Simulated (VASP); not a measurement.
# A VASP study of PbO (Litharge) (LDA): structure first, properties next, part 3 of 5

Aim: relax PbO (Litharge), then compute properties on the relaxed cell. The start is a cell from a database of measured crystal structures.

VASP 6.6.1, plane waves and PAW; the level of theory is named at each step.

So far, gap on the k-mesh (eV): step 3 (full relaxation (LDA)) 1.51. The relaxed cell has a = 3.946, c = 4.875 Å (conventional setting).

## Step 6: Bands along the symmetry lines (LDA)

Level of this step: LDA; plane waves and PAW (Pb_d, O) (VASP).

Levels along the symmetry lines show where the bands peak and cross; KPOINTS_OPT computes them in the converged potential.

Input file INCAR:

```
SYSTEM = PbO
PREC = Accurate
ENCUT = 520
EDIFF = 1E-06
NELM = 100
ISMEAR = 0
SIGMA = 0.05
LREAL = .FALSE.
ALGO = Normal
GGA = CA
NBANDS = 34
LORBIT = 11
LWAVE = .FALSE.
LCHARG = .FALSE.
KPAR = 4
```

Input file POSCAR:

```
PbO
1.0
    3.9456408187      0.0000000000      0.0000000000
    0.0000000000      3.9456408187      0.0000000000
    0.0000000000      0.0000000000      4.8752987077
Pb O
2 2
Direct
    0.0000000000      0.5000000000      0.7576183927
    0.5000000000      0.0000000000      0.2423816073
    0.5000000000      0.5000000000      0.0000000000
    0.0000000000      0.0000000000      0.0000000000
```

Input file KPOINTS:

```
Automatic mesh
0
Gamma
5 5 4
0 0 0
```

Input file KPOINTS_OPT:

```
Line mode
16
Line-mode
Reciprocal
  0.00000000   0.00000000   0.00000000 GAMMA
  0.00000000   0.50000000   0.00000000 X

  0.00000000   0.50000000   0.00000000 X
  0.50000000   0.50000000   0.00000000 M

  0.50000000   0.50000000   0.00000000 M
  0.00000000   0.00000000   0.00000000 GAMMA

  0.00000000   0.00000000   0.00000000 GAMMA
  0.00000000   0.00000000   0.50000000 Z

  0.00000000   0.00000000   0.50000000 Z
  0.00000000   0.50000000   0.50000000 R

  0.00000000   0.50000000   0.50000000 R
  0.50000000   0.50000000   0.50000000 A

  0.50000000   0.50000000   0.50000000 A
  0.00000000   0.00000000   0.50000000 Z

  0.00000000   0.50000000   0.00000000 X
  0.00000000   0.50000000   0.50000000 R

  0.50000000   0.50000000   0.00000000 M
  0.50000000   0.50000000   0.50000000 A
```

PAW data sets: Pb_d and O (LDA family, release 64).

On the command line:

```
> mpirun -np 4 vasp_std
```

The program printed:

```text
[... set-up lines as in an earlier step ...]
 entering main loop
       N       E                     dE             d eps       ncg     rms          rms(c)
DAV:   1     0.468954258871E+03    0.46895E+03   -0.18761E+04  1224   0.142E+03
DAV:   2     0.306639839446E+02   -0.43829E+03   -0.40813E+03  1264   0.402E+02
DAV:   3    -0.261442597493E+02   -0.56808E+02   -0.55203E+02  1398   0.157E+02
DAV:   4    -0.286581290713E+02   -0.25139E+01   -0.25040E+01  1520   0.344E+01
DAV:   5    -0.287424969400E+02   -0.84368E-01   -0.84345E-01  1672   0.661E+00    0.119E+01
DAV:   6    -0.246807741033E+02    0.40617E+01   -0.19213E+01  1864   0.327E+01    0.524E+00
DAV:   7    -0.244702968625E+02    0.21048E+00   -0.25101E+00  1554   0.983E+00    0.236E+00
DAV:   8    -0.244109962595E+02    0.59301E-01   -0.47792E-01  1412   0.367E+00    0.671E-01
DAV:   9    -0.244026856169E+02    0.83106E-02   -0.36331E-02  2020   0.138E+00    0.227E-01
DAV:  10    -0.244031958937E+02   -0.51028E-03   -0.87751E-03  1608   0.602E-01    0.804E-02
DAV:  11    -0.244029680389E+02    0.22785E-03   -0.13484E-03  2138   0.279E-01    0.483E-02
DAV:  12    -0.244029422963E+02    0.25743E-04   -0.12638E-04  1846   0.822E-02    0.221E-02
DAV:  13    -0.244029376046E+02    0.46917E-05   -0.38908E-05  1454   0.326E-02    0.389E-03
DAV:  14    -0.244029374855E+02    0.11908E-06   -0.15739E-06  1068   0.101E-02
   1 F= -.24402937E+02 E0= -.24402937E+02  d E =-.659314E-16
 Start KPOINTS_OPT (optional k-point list driver)
k-point batch [1-18\144]
       N       E                     dE             ncg
DAV:   1     0.447803111039E+04   -0.52755E+04     1226
DAV:   2    -0.317672280573E+04   -0.76548E+04     1256
DAV:   3    -0.414693499854E+04   -0.97021E+03     1430
DAV:   4    -0.419305812879E+04   -0.46123E+02     1510
DAV:   5    -0.419460913617E+04   -0.15510E+01     1640
DAV:   6    -0.419467084516E+04   -0.61709E-01     1684
DAV:   7    -0.419467260621E+04   -0.17610E-02     1666
DAV:   8    -0.419467261723E+04   -0.11014E-04     1544
DAV:   9    -0.419467261742E+04   -0.19521E-06     1038
[...]
k-point batch [127-144\144]
       N       E                     dE             ncg
DAV:   1     0.432396254003E+04   -0.21109E+05     1224
DAV:   2    -0.320525808943E+04   -0.75292E+04     1248
DAV:   3    -0.415752765719E+04   -0.95227E+03     1482
DAV:   4    -0.419864642985E+04   -0.41119E+02     1504
DAV:   5    -0.420009645640E+04   -0.14500E+01     1696
DAV:   6    -0.420015089879E+04   -0.54442E-01     1590
DAV:   7    -0.420015284831E+04   -0.19495E-02     1808
DAV:   8    -0.420015286018E+04   -0.11872E-04     1516
DAV:   9    -0.420015286037E+04   -0.19167E-06     1064
```

Run time: 85 s. Hardware: 4 MPI ranks of Intel Xeon Platinum 8488C (Sapphire Rapids), shared host; peak memory 0.82 GiB.

OUTCAR, selected parts (step 6):

```text
   k-points           NKPTS =     18   k-points in BZ     NKDIM =     18   number of bands    NBANDS=     34

   NELECT =      40.0000    total number of electrons

 E-fermi :   5.5848

 k-point     1 :       0.0000    0.0000    0.0000
  band No.  band energies     occupation
    ...
     16       0.8127      2.00000
     17       3.5113      2.00000
     18       3.5432      2.00000
     19       3.5432      2.00000
     20       5.3152      2.00000
     21       7.8246      0.00000
     22      10.8730      0.00000
     23      10.8730      0.00000
     24      10.9611      0.00000
     25      12.0334      0.00000
    ...

  Total        0.0086953      0.0086953     -0.0141086      0.0000000      0.0000000      0.0000000
  in kB        0.1835522      0.1835522     -0.2978228      0.0000000      0.0000000      0.0000000
  external PRESSURE =       0.0230939 kB  Pullay stress =       0.0000000 kB

 POSITION                                       TOTAL-FORCE (eV/Angst)
 -----------------------------------------------------------------------------------
      0.00000      1.97282      3.69362         0.000000      0.000000      0.005189
      1.97282      0.00000      1.18168         0.000000      0.000000     -0.005189
      1.97282      1.97282      0.00000        -0.000000     -0.000000      0.000000
      0.00000      0.00000      0.00000         0.000000      0.000000      0.000000
 -----------------------------------------------------------------------------------
    total drift:                                0.000000      0.000000      0.000000

  FREE ENERGIE OF THE ION-ELECTRON SYSTEM (eV)
  ---------------------------------------------------
  free  energy   TOTEN  =       -24.4029374855 eV

  energy  without entropy=      -24.4029374855  energy(sigma->0) =      -24.40293749

[... 9 parts as in an earlier step ...]

[... 7 further parts left out ...]
```

Spin-orbit coupling is off here; with elements this heavy it splits and shifts levels by tenths of an eV or more.

Numbers from this step:

- bands: 34
- Fermi energy: 5.585 eV
- pressure: 0.002309 GPa
- least gap on mesh and path: 0.9984 eV
- least direct gap on mesh and path: 2.147 eV
- valence top at k: 0.1, 0.1, 0
- conduction bottom at k: 0.5, 0.5, 0
- least direct gap at k: 0.5, 0.5, 0

Electronic bands along the path, in eV, zero at the valence-band top; v1 is the highest filled band, c1 the lowest empty one:

```tsv
point	v4	v3	v2	v1	c1	c2	c3	c4
Γ	-1.83	-1.79	-1.79	-0.02	2.49	5.54	5.54	5.62
0.47 of the way	-2.63	-2.16	-2.04	-0.15	3.56	3.58	5.67	5.83
X	-3.20	-3.20	-1.79	-1.79	3.44	3.44	6.67	6.67
0.47 of the way	-2.42	-2.42	-1.55	-1.55	2.60	2.60	5.48	5.48
M	-1.69	-1.69	-1.15	-1.15	1.00	1.00	5.25	5.25
0.53 of the way	-3.01	-2.79	-1.41	-0.39	3.14	3.61	4.68	5.16
Γ	-1.83	-1.79	-1.79	-0.02	2.49	5.54	5.54	5.62
0.53 of the way	-1.85	-1.81	-1.81	-0.39	1.98	4.32	4.32	4.89
Z	-1.87	-1.82	-1.82	-1.01	1.86	3.78	3.78	4.14
0.47 of the way	-2.42	-2.19	-1.20	-0.99	2.17	2.96	4.36	6.44
R	-3.15	-3.15	-1.04	-1.04	3.12	3.12	6.23	6.23
0.47 of the way	-1.96	-1.96	-1.50	-1.50	3.45	3.45	4.61	4.61
A	-2.39	-2.39	-1.15	-1.15	3.38	3.38	4.92	4.92
0.53 of the way	-3.11	-1.58	-1.40	-1.09	2.29	3.61	3.74	6.57
Z	-1.87	-1.82	-1.82	-1.01	1.86	3.78	3.78	4.14
jump to X	-3.20	-3.20	-1.79	-1.79	3.44	3.44	6.67	6.67
0.47 of the way	-3.18	-3.18	-1.40	-1.40	3.29	3.29	6.46	6.46
R	-3.15	-3.15	-1.04	-1.04	3.12	3.12	6.23	6.23
jump to M	-1.69	-1.69	-1.15	-1.15	1.00	1.00	5.25	5.25
0.53 of the way	-2.09	-2.09	-1.15	-1.15	2.01	2.01	5.58	5.58
A	-2.39	-2.39	-1.15	-1.15	3.38	3.38	4.92	4.92
```

Of the projections kept (Pb, O), the largest for each band there; the rest of the weight can lie on other orbitals:

```tsv
point	v4	v3	v2	v1	c1	c2	c3	c4
Γ	O 0.93	O 0.91	O 0.91	O 0.59	Pb 0.81	Pb 0.65	Pb 0.65	Pb 0.94
X	O 0.80	O 0.80	O 0.60	O 0.60	Pb 0.58	Pb 0.58	Pb 0.77	Pb 0.77
M	Pb 0.58	Pb 0.58	O 0.97	O 0.97	Pb 0.83	Pb 0.83	Pb 0.88	Pb 0.88
Γ	O 0.93	O 0.91	O 0.91	O 0.59	Pb 0.81	Pb 0.65	Pb 0.65	Pb 0.94
Z	O 0.92	O 0.89	O 0.89	O 0.78	Pb 0.91	Pb 0.92	Pb 0.92	Pb 0.87
R	O 0.81	O 0.81	O 0.69	O 0.69	O 0.59	O 0.59	Pb 0.84	Pb 0.84
```

The path lowers the gap by 0.51 eV against the mesh alone, so a band edge lies off the mesh.

## Step 7: Total and projected DOS (LDA)

A density of states needs more k-points than a total energy; ISMEAR = -5 takes tetrahedra, and LORBIT projects the states on the PAW spheres. The mesh is finer than in the run before.

INCAR: that of step 6 with these lines changed.

```diff
@@ -5,3 +5,3 @@
 NELM = 100
-ISMEAR = 0
+ISMEAR = -5
 SIGMA = 0.05
@@ -15 +15,2 @@
 KPAR = 4
+NEDOS = 2001
```

POSCAR is that of step 6.

Input file KPOINTS:

```
Automatic mesh
0
Gamma
7 7 6
0 0 0
```

On the command line:

```
> mpirun -np 4 vasp_std
```

The program printed:

```text
[... set-up lines as in an earlier step ...]
 entering main loop
       N       E                     dE             d eps       ncg     rms          rms(c)
DAV:   1     0.465233638340E+03    0.46523E+03   -0.18897E+04  2738   0.142E+03
DAV:   2     0.296532036627E+02   -0.43558E+03   -0.40704E+03  2754   0.397E+02
DAV:   3    -0.261606051255E+02   -0.55814E+02   -0.54108E+02  3282   0.154E+02
DAV:   4    -0.286611064914E+02   -0.25005E+01   -0.24918E+01  3272   0.338E+01
DAV:   5    -0.287427212715E+02   -0.81615E-01   -0.81594E-01  3696   0.651E+00    0.119E+01
DAV:   6    -0.246808439408E+02    0.40619E+01   -0.19163E+01  4142   0.327E+01    0.524E+00
DAV:   7    -0.244708303346E+02    0.21001E+00   -0.24916E+00  3426   0.984E+00    0.237E+00
DAV:   8    -0.244114560470E+02    0.59374E-01   -0.47602E-01  3164   0.367E+00    0.665E-01
DAV:   9    -0.244031510569E+02    0.83050E-02   -0.36315E-02  4352   0.137E+00    0.225E-01
DAV:  10    -0.244036662928E+02   -0.51524E-03   -0.86154E-03  3546   0.604E-01    0.807E-02
DAV:  11    -0.244034424870E+02    0.22381E-03   -0.13696E-03  4614   0.284E-01    0.475E-02
DAV:  12    -0.244034185007E+02    0.23986E-04   -0.13800E-04  4136   0.843E-02    0.221E-02
DAV:  13    -0.244034140225E+02    0.44781E-05   -0.39610E-05  3214   0.332E-02    0.398E-03
DAV:  14    -0.244034138676E+02    0.15489E-06   -0.14070E-06  2314   0.925E-03
   1 F= -.24403414E+02 E0= -.24403414E+02  d E =0.000000E+00
```

Wall time 33 s (4 MPI ranks); peak memory 0.84 GiB.

From OUTCAR (step 7):

```text
   k-points           NKPTS =     40   k-points in BZ     NKDIM =     40   number of bands    NBANDS=     34

   NELECT =      40.0000    total number of electrons

 E-fermi :   5.3372

 k-point     1 :       0.0000    0.0000    0.0000
  band No.  band energies     occupation
    ...
     16       0.8123      2.00000
     17       3.5105      2.00000
     18       3.5426      2.00000
     19       3.5426      2.00000
     20       5.3146      2.00000
     21       7.8245      0.00000
     22      10.8729      0.00000
     23      10.8729      0.00000
     24      10.9611      0.00000
     25      12.0333      0.00000
    ...

  Total        0.0071818      0.0071818     -0.0193512      0.0000000     -0.0000000      0.0000000
  in kB        0.1516032      0.1516032     -0.4084917      0.0000000     -0.0000000      0.0000000
  external PRESSURE =      -0.0350951 kB  Pullay stress =       0.0000000 kB

 POSITION                                       TOTAL-FORCE (eV/Angst)
 -----------------------------------------------------------------------------------
      0.00000      1.97282      3.69362        -0.000000     -0.000000      0.004848
      1.97282      0.00000      1.18168        -0.000000     -0.000000     -0.004848
      1.97282      1.97282      0.00000         0.000000      0.000000      0.000000
      0.00000      0.00000      0.00000         0.000000     -0.000000      0.000000
 -----------------------------------------------------------------------------------
    total drift:                                0.000000      0.000000      0.000000

  FREE ENERGIE OF THE ION-ELECTRON SYSTEM (eV)
  ---------------------------------------------------
  free  energy   TOTEN  =       -24.4034138676 eV

  energy  without entropy=      -24.4034138676  energy(sigma->0) =      -24.40341387

[... 7 parts as in an earlier step ...]

[... 9 further parts left out ...]
```

This step gave:

```
irreducible k-points   : 40
Fermi energy           : 5.337 eV
pressure               : -0.003510 GPa
valence top at k       : 0.1429, 0, 0
conduction bottom at k : 0.4286, 0.4286, 0
least direct gap at k  : 0, 0, 0.1667
gap on the k-mesh      : 1.277 eV
```

The density of states has structure finer than the step of the table below, so its rows give means over 1 eV, whole bins alone (the curve runs from -12.0 to 7.91 eV). Peaks (eV: height): total -1.9: 4.24, -1.4: 6.58, 3.5: 3.92, 7.2: 4.02; O p -4.4: 1.69, -3.5: 1.95, -1.9: 2.16, -1.4: 4.01; Pb p 2.9: 0.737, 5.5: 0.794, 7.2: 1.69, 7.7: 1.55; Pb s -8.2: 1.78, -7.2: 0.809, -1.3: 0.379, 3.5: 0.518; O s -7.9: 0.0655, -7.2: 0.108, 2.9: 0.124, 3.5: 0.0585.

States under -12.0 eV and over 7.9 eV are left out. The density of states by energy, zero at the valence-band top; means over each step; values in states/eV/cell:

```tsv
energy (eV)	total	O p	Pb p	Pb s	O s
-10	0	0	0	0	0
-9	0.158	0.0174	8.6e-4	0.0832	7.1e-4
-8	2.33	0.368	0.0176	1.21	0.0445
-7	1.03	0.138	0.0138	0.523	0.0756
-6	0.382	0.0464	0.00945	0.192	0.0351
-5	0.855	0.321	0.111	0.0658	0.0154
-4	2.84	1.34	0.356	0.0311	0.0155
-3	2.09	1.11	0.210	0.0201	0.0136
-2	3.46	1.88	0.294	0.186	0.0119
-1	2.59	1.36	0.203	0.255	0.00344
0	0.316	0.143	0.0173	0.0688	6.4e-4
1	0.0188	0.00129	0.00478	3.4e-4	9.5e-4
2	0.601	0.0639	0.146	0.0353	0.0249
3	2.66	0.466	0.552	0.240	0.0751
4	1.37	0.237	0.324	0.0991	0.0183
5	1.51	0.223	0.415	0.0557	0.0233
6	1.77	0.191	0.656	0.0364	0.0346
7	2.42	0.358	0.968	0.0201	0.0338
```

The gap on this mesh is 1.28 eV, over the 1.00 eV of the band run, since this mesh misses a band edge. In the top eV of the valence band the largest shares in the PAW spheres are O p 46 %, Pb s 17 % and Pb p 8 %; in the lowest eV of the conduction band, Pb p 24 % and O p 9 %. The rest lies in smaller channels or between the spheres.

## Step 8: Optical spectrum (LDA)

LOPTICS sums transitions from filled to empty bands. NBANDS is raised for it.

Input file INCAR:

```
SYSTEM = PbO
PREC = Accurate
ENCUT = 520
EDIFF = 1E-06
NELM = 100
ISMEAR = 0
SIGMA = 0.05
LREAL = .FALSE.
ALGO = Normal
GGA = CA
NBANDS = 52
LORBIT = 11
LWAVE = .FALSE.
LCHARG = .FALSE.
KPAR = 4
LOPTICS = .TRUE.
NEDOS = 1500
CSHIFT = 0.1
```

POSCAR is that of step 7.

KPOINTS is that of step 7.

On the command line:

```
> mpirun -np 4 vasp_std
```

The program printed:

```text
[... set-up lines as in an earlier step ...]
 entering main loop
       N       E                     dE             d eps       ncg     rms          rms(c)
DAV:   1     0.483508410657E+03    0.48351E+03   -0.16243E+04  4380   0.928E+02
DAV:   2     0.439350881724E+02   -0.43957E+03   -0.39020E+03  4216   0.297E+02
DAV:   3    -0.257903101554E+02   -0.69725E+02   -0.67518E+02  4600   0.114E+02
DAV:   4    -0.286656595584E+02   -0.28753E+01   -0.28680E+01  5156   0.245E+01
DAV:   5    -0.287435895602E+02   -0.77930E-01   -0.77913E-01  5528   0.433E+00    0.119E+01
DAV:   6    -0.247369453816E+02    0.40066E+01   -0.14072E+01  6472   0.214E+01    0.534E+00
DAV:   7    -0.244764779244E+02    0.26047E+00   -0.20085E+00  5244   0.649E+00    0.226E+00
DAV:   8    -0.244044144400E+02    0.72063E-01   -0.35476E-01  4988   0.234E+00    0.414E-01
DAV:   9    -0.244036219186E+02    0.79252E-03   -0.11643E-02  6280   0.464E-01    0.209E-01
DAV:  10    -0.244036339249E+02   -0.12006E-04   -0.35810E-03  6328   0.364E-01    0.852E-02
DAV:  11    -0.244034138646E+02    0.22006E-03   -0.46239E-04  6092   0.162E-01    0.171E-02
DAV:  12    -0.244034162377E+02   -0.23731E-05   -0.34315E-05  5648   0.250E-02    0.965E-03
DAV:  13    -0.244034141356E+02    0.21021E-05   -0.10501E-05  5492   0.187E-02    0.516E-03
DAV:  14    -0.244034138702E+02    0.26537E-06   -0.78807E-07  2972   0.450E-03
   1 F= -.24403414E+02 E0= -.24403414E+02  d E =-.133938E-12
 optical routines
 imaginary and real dielectric function
 recalculating local potential from charge density
 direction            1
 direction            2
 direction            3
```

It took 47 s on 4 MPI ranks; peak memory 1.4 GiB.

OUTCAR, selected parts (step 8):

```text
   k-points           NKPTS =     40   k-points in BZ     NKDIM =     40   number of bands    NBANDS=     52

   NELECT =      40.0000    total number of electrons

 E-fermi :   5.5640

 k-point     1 :       0.0000    0.0000    0.0000
  band No.  band energies     occupation
    ...
     16       0.8123      2.00000
     17       3.5105      2.00000
     18       3.5426      2.00000
     19       3.5426      2.00000
     20       5.3147      2.00000
     21       7.8245      0.00000
     22      10.8728      0.00000
     23      10.8728      0.00000
     24      10.9612      0.00000
     25      12.0333      0.00000
    ...

  Total        0.0004702      0.0004702     -0.0263872      0.0000000     -0.0000000      0.0000000
  in kB        0.0099249      0.0099249     -0.5570166      0.0000000     -0.0000000      0.0000000
  external PRESSURE =      -0.1790556 kB  Pullay stress =       0.0000000 kB

 POSITION                                       TOTAL-FORCE (eV/Angst)
 -----------------------------------------------------------------------------------
      0.00000      1.97282      3.69362         0.000000      0.000000      0.005609
      1.97282      0.00000      1.18168        -0.000000      0.000000     -0.005609
      1.97282      1.97282      0.00000        -0.000000      0.000000      0.000000
      0.00000      0.00000      0.00000        -0.000000     -0.000000      0.000000
 -----------------------------------------------------------------------------------
    total drift:                                0.000000      0.000000      0.000000

  FREE ENERGIE OF THE ION-ELECTRON SYSTEM (eV)
  ---------------------------------------------------
  free  energy   TOTEN  =       -24.4034138702 eV

  energy  without entropy=      -24.4034138702  energy(sigma->0) =      -24.40341387

 plasma frequency squared (from intraband transitions) (eV^2)
  --------------------------------------------------------------------------------------
       0.000       0.000      -0.000
       0.000       0.000       0.000
      -0.000       0.000       0.000

[... 9 parts as in an earlier step ...]

[... 7 further parts left out ...]
```

These are independent-particle spectra without excitons or local fields, and fine structure depends on the mesh and on CSHIFT.

This step gave:

```yaml
bands: 52
fermi_energy: 5.564 eV
pressure: -0.01791 GPa
```

The imaginary dielectric function has structure finer than the step of the table below, so its rows give means over 1 eV, whole bins alone (the curve runs from 0 to 25.0 eV). Peaks (eV: height): xx 3.7: 14.6, 4.7: 12.4; zz 3.3: 7.13, 4.7: 13.8, 5.5: 6.57, 7.2: 6.88.

Table of imaginary dielectric function by photon energy; means over each step:

```tsv
photon energy (eV)	xx	zz
1	0.0794	0.0665
2	0.394	0.450
3	5.04	3.99
4	11.9	8.63
5	8.40	8.95
6	5.68	5.33
7	5.67	5.44
8	2.75	3.22
9	2.69	1.82
10	2.60	1.91
11	1.91	2.53
12	1.11	1.38
13	0.893	1.04
14	1.03	0.700
15	1.53	1.08
16	1.32	1.05
17	0.863	0.654
18	0.862	0.813
19	0.886	1.07
20	0.700	0.886
21	0.534	0.790
22	0.534	0.770
23	0.701	0.706
24	0.412	0.541
```

The real dielectric function by photon energy:

```tsv
photon energy (eV)	xx	zz
0	7.61	6.84
1	7.96	7.13
2	9.48	8.44
3	12.5	10.4
4	5.28	10.5
5	-0.981	-2.39
6	0.929	0.249
7	-1.22	0.492
8	-1.07	-1.29
9	-0.149	-0.136
10	0.380	0.622
11	-0.760	-0.217
12	-0.384	-0.452
13	0.321	0.243
14	0.501	0.386
15	0.408	0.927
16	0.0322	0.213
17	0.138	0.599
18	0.529	1.05
19	0.292	0.618
20	0.215	0.424
21	0.410	0.623
22	0.463	0.403
23	0.519	0.492
24	0.331	0.396
```

This mesh misses the point of the least direct gap (2.15 eV in the band run), so the true onset lies lower. The mean of ε2 over directions passes 5 % of its top at 2.36 eV, against a least direct gap of 2.35 eV on this mesh, so absorption sets in close to the direct gap. The indirect gap (1.00 eV in the band run) doesn't show, since phonons are left out.

(Part 3 of 5 ends here.)

[Lines on the potential files, build, host, timing and source positions are cut from VASP's logs without a mark.]

[Logs are printed without paths, hosts, clocks, repeated set-up lines and the standing remarks that a program may print on its own settings, such as how far it seeks lower states.]

[Hosts, paths, dates, database ids (printed as entryN), source tags and the programs' standing remarks are cut or masked in the printed files.]

[A measured line is paired with the nearest computed mode of its activity, which favours agreement.]

[In band tables of VASP the shares of atoms and orbitals are scaled to a sum of 1 inside the atoms' spheres.]
